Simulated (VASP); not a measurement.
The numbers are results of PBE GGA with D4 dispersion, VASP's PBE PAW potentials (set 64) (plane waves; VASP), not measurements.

VASP input:

### INCAR
```
SYSTEM = Rh
PREC = Accurate
ENCUT = 520
EDIFF = 1E-7
NELM = 100
ALGO = Normal
LREAL = .FALSE.
LASPH = .TRUE.
ISMEAR = 0
SIGMA = 0.05
GGA = PE
IVDW = 13
LMAXMIX = 4
LWAVE = .FALSE.
LCHARG = .FALSE.
LORBIT = 11
ICHARG = 11
```

### POSCAR
```
Rh
3.7884660
  0.0000000000   0.4999999767   0.4999999767
  0.4999999767   0.0000000000   0.4999999767
  0.4999999767   0.4999999767   0.0000000000
Rh
1
Cartesian
  0.0000000000   0.0000000000   0.0000000000
```

### KPOINTS
```
k-points along high-symmetry lines
15
Line-mode
Reciprocal
  0.000000   0.000000   0.000000 ! GAMMA
  0.500000   0.000000   0.500000 ! X

  0.500000   0.000000   0.500000 ! X
  0.625000   0.250000   0.625000 ! U

  0.375000   0.375000   0.750000 ! K
  0.000000   0.000000   0.000000 ! GAMMA

  0.000000   0.000000   0.000000 ! GAMMA
  0.500000   0.500000   0.500000 ! L

  0.500000   0.500000   0.500000 ! L
  0.500000   0.250000   0.750000 ! W

  0.500000   0.250000   0.750000 ! W
  0.500000   0.000000   0.500000 ! X
```

POTCAR, in this order: Rh_pv (PBE.64 set). Program: vasp_std. Read from the step before: CHGCAR.

Output

### OSZICAR
```
       N       E                     dE             d eps       ncg     rms          rms(c)
DAV:   1     0.116856894311E+03    0.11686E+03   -0.95271E+03  1988   0.146E+03
DAV:   2    -0.595379529930E+01   -0.12281E+03   -0.11784E+03  2034   0.387E+02
DAV:   3    -0.733919490335E+01   -0.13854E+01   -0.13813E+01  2250   0.473E+01
DAV:   4    -0.734794616062E+01   -0.87513E-02   -0.87495E-02  2254   0.382E+00
DAV:   5    -0.734810651460E+01   -0.16035E-03   -0.16035E-03  2282   0.452E-01
DAV:   6    -0.734811084118E+01   -0.43266E-05   -0.43278E-05  2379   0.659E-02
DAV:   7    -0.734811097086E+01   -0.12968E-06   -0.12829E-06  2159   0.911E-03
DAV:   8    -0.734811097368E+01   -0.28194E-08   -0.47007E-08  1585   0.153E-03
   1 F= -.82019532E+01 E0= -.82001330E+01  d E =-.364032E-02
```

**OUTCAR**
```
 val. band max:       12.4832446299   @ k =   0.5000   0.3571   0.6429

 cond. band min:      12.4855025493   @ k =   0.5357   0.0714   0.5357



 k-point     1 :       0.0000    0.0000    0.0000
  band No.  band energies     occupation
      1     -34.2969      2.00000
      2     -34.2969      2.00000
      3     -34.2969      2.00000
      4       4.0705      2.00000
      5       8.9748      2.00000
      6       8.9748      2.00000
      7       8.9748      2.00000
      8      11.0974      2.00000
      9      11.0974      2.00000
     10      28.1014      0.00000
     11      32.5902      0.00000

 k-point     2 :       0.0357    0.0000    0.0357
  band No.  band energies     occupation
      1     -34.3066      2.00000
      2     -34.3005      2.00000
      3     -34.3005      2.00000
      4       4.1404      2.00000
      5       8.9275      2.00000
      6       9.0105      2.00000
      7       9.0105      2.00000
      8      11.0470      2.00000
      9      11.1149      2.00000
     10      28.2055      0.00000
     11      32.5898      0.00000

 k-point     3 :       0.0714    0.0000    0.0714
  band No.  band energies     occupation
      1     -34.3349      2.00000
      2     -34.3109      2.00000
      3     -34.3109      2.00000
      4       4.3468      2.00000
      5       8.7905      2.00000
      6       9.1172      2.00000
      7       9.1172      2.00000
      8      10.9019      2.00000
      9      11.1668      2.00000
     10      28.5107      0.00000
     11      32.5915      0.00000

 k-point     4 :       0.1071    0.0000    0.1071
  band No.  band energies     occupation
      1     -34.3802      2.00000
      2     -34.3277      2.00000
      3     -34.3277      2.00000
      4       4.6783      2.00000
      5       8.5767      2.00000
      6       9.2936      2.00000
      7       9.2936      2.00000
      8      10.6810      2.00000
      9      11.2513      2.00000
     10      28.9976      0.00000
...
```

The density is held fixed in this step, so its total energy and stress have no physical meaning.

The compound is Rh in the fcc structure. It was relaxed first. It is a metal: the band maximum and minimum printed above are only the sampled levels on either side of this run's Fermi level, and the small difference between them is no band gap. That Fermi level and the occupations come from filling the k-points along the lines alone; the metal's true Fermi level has to be taken from a run on a uniform mesh.
